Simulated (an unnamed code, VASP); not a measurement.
**Two plane-wave programs on Be6Ge**

```xyz
7
Lattice="3.8865 0.0000 0.0000 0.0000 3.8865 0.0000 0.0000 0.0000 3.8865" Properties=species:S:1:pos:R:3 pbc="T T T"
Be    3.1026    1.9432    1.9432
Be    0.7838    1.9432    1.9432
Be    1.9432    1.9432    3.1026
Be    1.9432    1.9432    0.7838
Be    1.9432    0.7838    1.9432
Be    1.9432    3.1026    1.9432
Ge    0.0000    0.0000    0.0000
```

Change from the starting cell: species swapped into the EuB6 type (Pm-3m, No. 221).

Alike in both runs: task single point; functional PBE; k mesh 4 × 4 × 4; occupations gaussian, width 0.1 eV; no spin polarisation.

|  | VASP | unnamed code |
| --- | --- | --- |
| version | VASP 6.6.1 | unnamed code |
| potentials or method | VASP PAW PBE potentials, release 64 (Be, Ge_d) | scalar-relativistic, plane waves, PAW |
| plane-wave cutoff (eV) | 520 | 420 |
| valence electrons in the cell | 26 | 26 |

The unnamed code gave:

```
gap on the k mesh at the Fermi level (eV) : none
rms of the force components (eV/Å)        : 2.500
```

Problem. Estimate VASP's values.

Solution. gap on the k mesh at the Fermi level (eV): none; rms of the force components (eV/Å): 2.563.

Atom by atom the forces differ by 0.062 eV/Å (rms over components). A gap of «none» marks a metal or a gap that the smearing closes.

Caveats: the k mesh is coarse (spacing up to 0.40 Å⁻¹), so the values aren't converged; forces of over 1 eV/Å show positions far from the minimum, so gaps and moduli don't describe the material at rest.

Cost of the runs:

|  | VASP | unnamed code |
| --- | --- | --- |
| wall time | not given | 1.5 s |
| run on | 1 core | 1 thread |
| processor | Intel Xeon 6975P-C (Granite Rapids) | Arm Neoverse V1 |
| launch command | `mpirun -np 1 vasp_std > vasp.out` | `dft run input.yaml --threads 1 --pin off --max-ram 2048MiB --backend cpu --events-out ev --progress --plain --runs-dir out` |

Each time is that of a single run on a host shared with other jobs, which can slow it. A time includes anything else that the run computed. The unnamed code was a development build. These times show the scale of the cost.
